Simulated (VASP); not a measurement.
# Fe (P6_3/mmc) in VASP: further runs

The runs below take Fe through relaxation of cell and atoms, single point, with BLYP.

Everything below comes from runs of VASP 6.6.1. Logs are shortened: lines on timing, memory, paths and dates and some standing lists are left out, and cuts for length are marked.

**1. The cell of the first run**

The structure is hexagonal, space group P6_3/mmc (No. 194). Conventional cell: a = 2.554 Å, b = 2.554 Å, c = 4.170 Å, α = 90.00°, β = 90.00°, γ = 120.00°. Within 3.4 Å of Fe (site symmetry -6m2) lie 12 Fe at 2.55 Å.

This isn't the form of Fe at room conditions, which is bcc.

**2. Relaxation of cell and atoms, BLYP, collinear spin, antiferromagnetic start**

INCAR reads:

```
PREC = Accurate ; ENCUT = 600
EDIFF = 1E-6 ; ISMEAR = -1
SIGMA = 0.05 ; LREAL = False
LASPH = True ; NELM = 150
ALGO = Normal ; ISIF = 3
LWAVE = False ; LCHARG = False
ISPIN = 2 ; MAGMOM = 2.5 -2.5
LORBIT = 11 ; LMAXMIX = 4
GGA = B5 ; ALDAX = 1.0
AGGAX = 1.0 ; AGGAC = 1.0
ALDAC = 0.0 ; IBRION = 2
NSW = 80 ; EDIFFG = -0.01
```

KPOINTS reads:

```
Automatic mesh
0
Gamma
  14 14 8
```

POSCAR reads:

```
Fe
1.0
    2.5537576109      0.0000000000      0.0000000000
   -1.2768788055      2.2116189662      0.0000000000
    0.0000000000      0.0000000000      4.1702861787
Fe
2
Direct
    0.3333333333      0.6666666667      0.2500000000
    0.6666666667      0.3333333333      0.7500000000
```

Potentials or basis: VASP PAW PBE potentials, release 64 (Fe).

Command:

```bash
$ cat potpaw_PBE.64/Fe/POTCAR > POTCAR
$ mpirun -np 1 vasp_std > vasp.out
```

OUTCAR:

```text
PREC = Accurate
   ENCUT = 600
   EDIFF = 1E-6
   ISMEAR = -1
   LREAL = False
   LASPH = True
   NELM = 150
   ISIF = 3
   ISPIN = 2
   LORBIT = 11
   GGA = B5
   IBRION = 2
   NSW = 80
   EDIFFG = -0.01

 ion  position               nearest neighbor table
   1  0.333  0.667  0.250-   2 2.55   2 2.55   2 2.55   2 2.55   2 2.55   2 2.55
   2  0.667  0.333  0.750-   1 2.55   1 2.55   1 2.55   1 2.55   1 2.55   1 2.55

  LATTYP: Found a hexagonal cell.
 ALAT       =     2.5537576109
 C/A-ratio  =     1.6330000000

  Lattice vectors:

 A1 = (   2.5537576109,   0.0000000000,   0.0000000000)
 A2 = (  -1.2768788055,   2.2116189662,   0.0000000000)
 A3 = (   0.0000000000,   0.0000000000,   4.1702861787)

Analysis of symmetry for initial positions (statically):
=====================================================================
 Subroutine PRICEL returns:
 Original cell was already a primitive cell.

 Routine SETGRP: Setting up the symmetry group for a
 hexagonal supercell.

 Subroutine GETGRP returns: Found 24 space group operations
 (whereof 12 operations were pure point group operations)
 out of a pool of 24 trial point group operations.

The static configuration has the point symmetry D_3d.
 The point group associated with its full space group is D_6h.

Analysis of symmetry for dynamics (positions and initial velocities):
=====================================================================
 Subroutine PRICEL returns:
 Original cell was already a primitive cell.

 Routine SETGRP: Setting up the symmetry group for a
 hexagonal supercell.

 Subroutine GETGRP returns: Found 24 space group operations
 (whereof 12 operations were pure point group operations)
 out of a pool of 24 trial point group operations.

The dynamic configuration has the point symmetry D_3d.
 The point group associated with its full space group is D_6h.

Analysis of structural, dynamic, and magnetic symmetry:
=====================================================================
 Subroutine PRICEL returns:
 Original cell was already a primitive cell.

 Routine SETGRP: Setting up the symmetry group for a
 hexagonal supercell.

 Subroutine GETGRP returns: Found 24 space group operations
 (whereof 12 operations were pure point group operations)
 out of a pool of 24 trial point group operations.

The overall configuration has the point symmetry D_3d.
 The point group associated with its full space group is D_6h.

 Subroutine INISYM returns: Found 24 space group operations
 (whereof 12 operations are pure point group operations),
 and found     1 'primitive' translations

----------------------------------------------------------------------------------------

                                     Primitive cell

  volume of cell :      23.5535

  direct lattice vectors                    reciprocal lattice vectors
     2.553757611  0.000000000  0.000000000     0.391579841  0.226078727  0.000000000
    -1.276878805  2.211618966  0.000000000     0.000000000  0.452157454  0.000000000
     0.000000000  0.000000000  4.170286179     0.000000000  0.000000000  0.239791697

  length of vectors
     2.553757611  2.553757611  4.170286179     0.452157454  0.452157454  0.239791697

  position of ions in fractional coordinates (direct lattice)
     0.333333333  0.666666667  0.250000000
     0.666666667  0.333333333  0.750000000

  ion indices of the primitive-cell ions
   primitive index   ion index
                 1           1
                 2           2

----------------------------------------------------------------------------------------

 KPOINTS: Automatic mesh

Automatic generation of k-mesh.
 Grid dimensions read from file:
 generate k-points for:   14   14    8

 Generating k-lattice:

  Cartesian coordinates                     Fractional coordinates (reciprocal lattice)
     0.027969989  0.016148480  0.000000000     0.071428571  0.000000000  0.000000000
     0.000000000  0.032296961  0.000000000     0.000000000  0.071428571  0.000000000
     0.000000000  0.000000000  0.029973962     0.000000000  0.000000000  0.125000000

  Length of vectors
     0.032296961  0.032296961  0.029973962

  Shift w.r.t. Gamma in fractional coordinates (k-lattice)
     0.000000000  0.000000000  0.000000000

 Subroutine IBZKPT returns following result:
 ===========================================

 Found    120 irreducible k-points:

 Following reciprocal coordinates:
            Coordinates               Weight
  0.000000  0.000000  0.000000      1.000000
  0.071429  0.000000  0.000000      6.000000
  0.142857  0.000000  0.000000      6.000000
  0.214286  0.000000  0.000000      6.000000
  0.285714  0.000000  0.000000      6.000000
  0.357143  0.000000  0.000000      6.000000
[... 16 lines left out ...]
  0.285714  0.285714  0.000000      6.000000
  0.357143  0.285714  0.000000      6.000000
 [... further k-points ...]
[... 46 lines left out ...]
   IVDW    =     0    specifies the selected vdW correction
   LEPSILON=     F    determine dielectric tensor
   LRPA    =     F    only Hartree local field effects (RPA)
 conjugate gradient relaxation of ions
 spin polarized calculation
  energy-cutoff  :      600.00
  volume of cell :       23.55
 maximum number of plane-waves:       803
   NGX = 11   NGY = 11   NGZ = 17

--------------------------------------- Ionic step        1  -------------------------------------------

 number of electron      15.9999995 magnetization      -0.0000000

 number of electron      15.9999995 magnetization       0.0000000

 Free energy of the ion-electron system (eV)
  ---------------------------------------------------
  ext. energy  EPLUGINS =         0.00000000
  ---------------------------------------------------
  free energy    TOTEN  =       -14.03476524 eV

  energy without entropy =      -14.00774020  energy(sigma->0) =      -14.02125272

------------------------ aborting loop because EDIFF is reached ----------------------------------------

  FORCE on cell =-STRESS in cart. coord.  units (eV):
  Direction    XX          YY          ZZ          XY          YZ          ZX
  --------------------------------------------------------------------------------------
  -------------------------------------------------------------------------------------
  Total       -1.2559925     -1.2559925     -1.2387465      0.0000000      0.0000000      0.0000000
  in kB      -85.4361713    -85.4361713    -84.2630546      0.0000000      0.0000000      0.0000000
  external PRESSURE =     -85.0451324 kB  Pullay stress =       0.0000000 kB
[... 251 lines left out ...]
--------------------------------------- Ionic step        8  -------------------------------------------

 number of electron      16.0000004 magnetization       0.0000000

 number of electron      16.0000004 magnetization      -0.0000000

 Free energy of the ion-electron system (eV)
  ---------------------------------------------------
  ext. energy  EPLUGINS =         0.00000000
  ---------------------------------------------------
  free energy    TOTEN  =       -14.12242868 eV

  energy without entropy =      -14.09818468  energy(sigma->0) =      -14.11030668

 E-fermi :   6.9384     XC(G=0): -12.9225

 val. band max:        6.9307213021   @ k =   0.1429   0.1429   0.2500
 cond. band min:       6.9519395543   @ k =   0.2857   0.1429   0.1250
 fundamental gap:      0.0212182522
 Fermi energy:         6.9384183684

 spin component 1

 k-point     1 :       0.0000    0.0000    0.0000
  band No.  band energies     occupation
      1      -1.5417      1.00000
      2       2.3029      1.00000
      3       5.3809      1.00000
      4       5.3809      1.00000
      5       5.5192      1.00000
      6       5.8176      1.00000
      7       5.8176      1.00000
      8       6.1121      1.00000
      9       6.1121      1.00000
     10       7.6056      0.00000
     11       7.6056      0.00000
     12       7.7828      0.00000
[... 331 lines left out ...]
 k-point    24 :       0.3571    0.2857    0.0000
  band No.  band energies     occupation
      1       3.1893      1.00000
      2       3.5566      1.00000
      3       3.6185      1.00000
      4       4.0165      1.00000
      5       4.9851      1.00000
      6       5.1469      1.00000
      7       6.2343      1.00000
      8       7.4367      0.00005
      9       7.6134      0.00000
     10       7.7442      0.00000
     11      12.0212      0.00000
     12      13.0024      0.00000

 [... further k-points ...]

 spin component 2

 k-point     1 :       0.0000    0.0000    0.0000
  band No.  band energies     occupation
      1      -1.5417      1.00000
      2       2.3029      1.00000
      3       5.3809      1.00000
      4       5.3809      1.00000
      5       5.5192      1.00000
      6       5.8176      1.00000
      7       5.8176      1.00000
      8       6.1121      1.00000
      9       6.1121      1.00000
     10       7.6056      0.00000
     11       7.6056      0.00000
     12       7.7828      0.00000
[... 331 lines left out ...]
 k-point    24 :       0.3571    0.2857    0.0000
  band No.  band energies     occupation
      1       3.1893      1.00000
      2       3.5566      1.00000
      3       3.6185      1.00000
      4       4.0165      1.00000
      5       4.9851      1.00000
      6       5.1469      1.00000
      7       6.2343      1.00000
      8       7.4367      0.00005
      9       7.6134      0.00000
     10       7.7442      0.00000
     11      12.0212      0.00000
     12      13.0024      0.00000

 [... further k-points ...]
[... 5 lines left out ...]
  --------------------------------------------------------------------------------------
  -------------------------------------------------------------------------------------
  Total        0.0058994      0.0058994     -0.0181924     -0.0000000     -0.0000000      0.0000000
  in kB        0.4453849      0.4453849     -1.3734657     -0.0000000     -0.0000000      0.0000000
  external PRESSURE =      -0.1608986 kB  Pullay stress =       0.0000000 kB
[... 17 lines left out ...]
  FREE ENERGIE OF THE ION-ELECTRON SYSTEM (eV)
  ---------------------------------------------------
  free  energy   TOTEN  =       -14.1224286804 eV

  energy  without entropy=      -14.0981846773  energy(sigma->0) =      -14.11030668

 reached required accuracy - stopping structural energy minimisation

 total charge

# of ion       s       p       d       tot
------------------------------------------
    1        0.514   0.575   6.361   7.450
    2        0.514   0.575   6.361   7.450
--------------------------------------------------
tot          1.028   1.149  12.723  14.899

 magnetization (x)

# of ion       s       p       d       tot
------------------------------------------
    1        0.000   0.000   0.000   0.000
    2       -0.000  -0.000  -0.000  -0.000
--------------------------------------------------
tot          0.000   0.000   0.000   0.000
```

Wall time 14 min (1 thread of Intel Xeon 8259CL, shared host); peak memory 0.21 GiB.

Results:

```
Free energy                                           : -14.1224 eV
Relaxed volume                                        : 10.61 Å³/atom
Relaxed cell                                          : a = 2.496 Å, b = 2.496 Å, c = 3.932 Å, α = 90.00°, β = 90.00°, γ = 120.00°
Space group after relaxing (to 0.1 Å)                 : P6_3/mmc (No. 194)
Energy gained by relaxing                             : 43.8 meV/atom
Ionic steps                                           : 8
Pressure after relaxing                               : 0.0 GPa
Band gap on the k mesh                                : zero (filled and empty bands overlap)
Net moment                                            : 0.00 μB per cell
Valence electrons inside the program's atomic spheres : Fe 7.45
```

Stress tensor (GPa, compression positive):
```
 0.04  0.00  0.00
 0.00  0.04  0.00
 0.00  0.00 -0.14
```

The path:
| step | energy change (eV) | largest force (eV/Å) | pressure (GPa) | volume (Å³) |
| --- | --- | --- | --- | --- |
| 1 | 0.0000 | 0.0000 | -8.50 | 23.55 |
| 2 | -0.0698 | 0.0000 | -0.73 | 21.49 |
| 3 | -0.0699 | 0.0000 | 0.12 | 21.38 |
| 4 | -0.0839 | 0.0000 | 3.64 | 20.93 |
| 5 | -0.0841 | 0.0000 | 3.11 | 20.97 |
| 6 | -0.0842 | 0.0000 | -3.02 | 21.49 |
| 7 | -0.0877 | 0.0000 | -0.15 | 21.23 |
| 8 | -0.0877 | 0.0000 | -0.02 | 21.22 |

Final structure:
```
Fe
1.0
     2.49631    0.00000    0.00000
    -1.24815    2.16186    0.00000
     0.00000    0.00000    3.93239
Fe
2
Direct
  0.33333 0.66667 0.25000
  0.66667 0.33333 0.75000
```

Caveat: the moments typed at the start vanished in this run; the PAW data sets were made with another functional, which shifts forces and pressure a little.

**3. Single point, BLYP, collinear spin, antiferromagnetic start**

This run uses another cell than the first one, of 10.61 Å³/atom.

INCAR reads:

```
SYSTEM = Fe
AGGAC = 1.0 ; AGGAX = 1.0
ALDAC = 0.0 ; ALDAX = 1.0
ALGO = Normal ; EDIFF = 1E-6
ENCUT = 520 ; GGA = B5
ISIF = 2 ; ISMEAR = -1
ISPIN = 2 ; LASPH = .TRUE.
LCHARG = .FALSE. ; LMAXMIX = 4
LORBIT = 11 ; LREAL = .FALSE.
LWAVE = .FALSE. ; MAGMOM = 2.5 -2.5
NBANDS = 19 ; NELM = 150
PREC = Accurate ; SIGMA = 0.05
```

KPOINTS reads:

```
k-points
0
G
  24 24 13
  0 0 0
```

POSCAR reads:

```
Fe
1.0
    2.4965621162      0.0000000000      0.0000000000
   -1.2482810581      2.1620862148      0.0000000000
    0.0000000000      0.0000000000      3.9312507242
Fe
2
Direct
    0.3333333333      0.6666666667      0.2500000000
    0.6666666667      0.3333333333      0.7500000000
```

Potentials or basis: VASP PAW PBE potentials, release 64 (Fe).

Command:

```bash
$ cat potpaw_PBE.64/Fe/POTCAR > POTCAR
$ mpirun -np 1 vasp_std > vasp.out
```

Wall time 14 min (1 thread of Intel Xeon 8259CL, shared host); peak memory 0.34 GiB.

It converged, with:

- Free energy: -14.1211 eV
- Pressure: 0.0 GPa
- Band gap on the k mesh: zero (filled and empty bands overlap)
- Net moment: 0.00 μB per cell
- Valence electrons inside the program's atomic spheres: Fe 7.45

Stress tensor (GPa, compression positive):
```
-0.06  0.00  0.00
 0.00 -0.06  0.00
 0.00  0.00  0.23
```

Levels at points of the mesh, in eV from the Fermi level:
Spin up:
```tsv
k point	band 6	band 7	band 8	band 9	band 10	band 11
(0.00, 0.00, 0.00)	-1.12	-1.12	-0.83	-0.83	0.67	0.67
(0.50, 0.00, 0.00)	-1.41	-0.99	0.75	0.97	1.01	2.64
```
Spin down:
| k point | band 6 | band 7 | band 8 | band 9 | band 10 | band 11 |
| --- | --- | --- | --- | --- | --- | --- |
| (0.00, 0.00, 0.00) | -1.12 | -1.12 | -0.83 | -0.83 | 0.67 | 0.67 |
| (0.50, 0.00, 0.00) | -1.41 | -0.99 | 0.75 | 0.97 | 1.01 | 2.64 |

Caveat: the moments typed at the start vanished in this run; the PAW data sets were made with another functional, which shifts forces and pressure a little.

**4. Single point, BLYP**

This run uses another cell than the first one, of 10.63 Å³/atom.

INCAR reads:

```
SYSTEM = Fe
AGGAC = 1.0
AGGAX = 1.0
ALDAC = 0.0
ALDAX = 1.0
ALGO = Normal
EDIFF = 1E-6
ENCUT = 600
GGA = B5
GGA_COMPAT = .FALSE.
ISIF = 2
ISMEAR = -1
LASPH = .TRUE.
LCHARG = .FALSE.
LREAL = .FALSE.
LWAVE = .FALSE.
NBANDS = 15
NELM = 120
PREC = Accurate
SIGMA = 0.1
```

KPOINTS reads:

```
k-points
0
G
  14 14 8
  0 0 0
```

POSCAR reads:

```
Fe
1.0
    2.4965129716      0.0000000000      0.0000000000
   -1.2482564858      2.1620436543      0.0000000000
    0.0000000000      0.0000000000      3.9370567515
Fe
2
Direct
    0.3333333333      0.6666666667      0.2500000000
    0.6666666667      0.3333333333      0.7500000000
```

Command:

```bash
$ cat potpaw_PBE.64/Fe/POTCAR > POTCAR
$ mpirun -np 1 vasp_std > vasp.out
```

Wall time 60 s (1 thread of Intel Xeon 8481C, shared host); peak memory 0.16 GiB.

It converged, with:

- Free energy: -14.1562 eV
- Pressure: 0.0 GPa
- Band gap on the k mesh: zero (bands 8 and 9 overlap by 1.75 eV)

Stress tensor (GPa, compression positive):
```
 0.02  0.00  0.00
 0.00  0.02  0.00
 0.00  0.00 -0.07
```

Levels at points of the mesh, in eV from the Fermi level:
```
           k point  band 6  band 7  band 8  band 9  band 10  band 11
(0.00, 0.00, 0.00)   -1.12   -1.12   -0.82   -0.82     0.67     0.67
(0.50, 0.00, 0.00)   -1.41   -0.99    0.75    0.97     1.01     2.64
(0.00, 0.00, 0.50)   -1.67   -1.67   -1.67    0.29     0.29     0.29
(0.50, 0.00, 0.50)   -0.62    0.17    0.17    0.89     0.89     2.54
```

Caveat: the PAW data sets were made with another functional, which shifts forces and pressure a little; the run has no spin polarisation.

**5. Relaxation of cell and atoms, BLYP**

INCAR reads:

```
SYSTEM = Fe
AGGAC    = 1.0          
AGGAX    = 1.0          
ALDAC    = 0.0          
ALDAX    = 1.0          
ALGO     = Normal         ! electronic algorithm
EDIFF    = 1E-7           ! SCF threshold, eV
EDIFFG   = -0.01          ! ionic threshold
ENCUT    = 600            ! plane-wave cutoff, eV
GGA      = B5             ! functional
GGA_COMPAT= .FALSE.      
IBRION   = 2              ! ionic algorithm
ISIF     = 3              ! what is computed and relaxed
ISMEAR   = -1             ! smearing method
LASPH    = .TRUE.         ! aspherical terms in the spheres
LCHARG   = .FALSE.        ! write CHGCAR
LREAL    = .FALSE.        ! projectors in reciprocal space
LWAVE    = .FALSE.        ! write WAVECAR
NELM     = 120            ! most SCF steps
NELMIN   = 4            
NSW      = 80             ! ionic steps
PREC     = Accurate       ! precision mode
SIGMA    = 0.1            ! smearing width, eV
```

KPOINTS is that of step 4.

POSCAR reads:

```
Fe
1.0
    2.5537576109      0.0000000000      0.0000000000
   -1.2768788055      2.2116189662      0.0000000000
    0.0000000000      0.0000000000      4.1702861787
Fe
2
Direct
    0.3333333333      0.6666666667      0.2500000000
    0.6666666667      0.3333333333      0.7500000000
```

Command:

```bash
$ cat potpaw_PBE.64/Fe/POTCAR > POTCAR
$ mpirun -np 1 vasp_std > vasp.out
```

It took 7.1 min on 1 thread of Intel Xeon 8481C, shared host; peak memory 0.18 GiB.

It converged, with:

| Quantity | Value |
| --- | --- |
| Free energy | -14.1576 eV |
| Relaxed volume | 10.63 Å³/atom |
| Relaxed cell | a = 2.497 Å, b = 2.497 Å, c = 3.937 Å, α = 90.00°, β = 90.00°, γ = 120.00° |
| Space group after relaxing (to 0.1 Å) | P6_3/mmc (No. 194) |
| Energy gained by relaxing | 90.1 meV/atom |
| Ionic steps | 9 |
| Pressure after relaxing | 0.0 GPa |
| Band gap on the k mesh | zero (bands 8 and 9 overlap by 1.75 eV) |

The path:
| step | energy change (eV) | largest force (eV/Å) | pressure (GPa) | volume (Å³) |
| --- | --- | --- | --- | --- |
| 1 | 0.0000 | 0.0000 | -20.33 | 23.55 |
| 2 | 0.1008 | 0.0000 | 41.38 | 18.81 |
| 3 | -0.1749 | 0.0000 | -0.03 | 21.25 |
| 4 | -0.1750 | 0.0000 | 0.57 | 21.20 |
| 5 | -0.1750 | 0.0000 | 1.12 | 21.16 |
| 6 | -0.1801 | 0.0000 | 0.63 | 21.20 |
| 7 | -0.1802 | 0.0000 | 0.67 | 21.20 |
| 8 | -0.1801 | 0.0000 | -0.76 | 21.32 |
| 9 | -0.1803 | 0.0000 | 0.00 | 21.25 |

Final structure:
```
CELL_PARAMETERS angstrom
2.49671 0.00000 0.00000
-1.24836 2.16222 0.00000
0.00000 0.00000 3.93672
ATOMIC_POSITIONS crystal
Fe 0.33333 0.66667 0.25000
Fe 0.66667 0.33333 0.75000
```

Levels at points of the mesh, in eV from the Fermi level:
```
           k point  band 5  band 6  band 7  band 8  band 9  band 10  band 11  band 12
(0.00, 0.00, 0.00)   -1.42   -1.12   -1.12   -0.82   -0.82     0.67     0.67     0.83
(0.50, 0.00, 0.00)   -1.82   -1.41   -0.99    0.75    0.97     1.01     2.64     4.68
(0.00, 0.00, 0.50)   -1.67   -1.67   -1.67   -1.67    0.29     0.29     0.29     0.29
(0.50, 0.00, 0.50)   -0.62   -0.62    0.17    0.17    0.89     0.89     2.54     2.54
```

Caveat: the highest band is partly filled, so the run has too few bands; the PAW data sets were made with another functional, which shifts forces and pressure a little; the run has no spin polarisation. Spin polarisation is off, so any magnetic state and its effect on volume and gap are missing.

The gap in the log of VASP goes by the Fermi energy; the results here count the filled bands.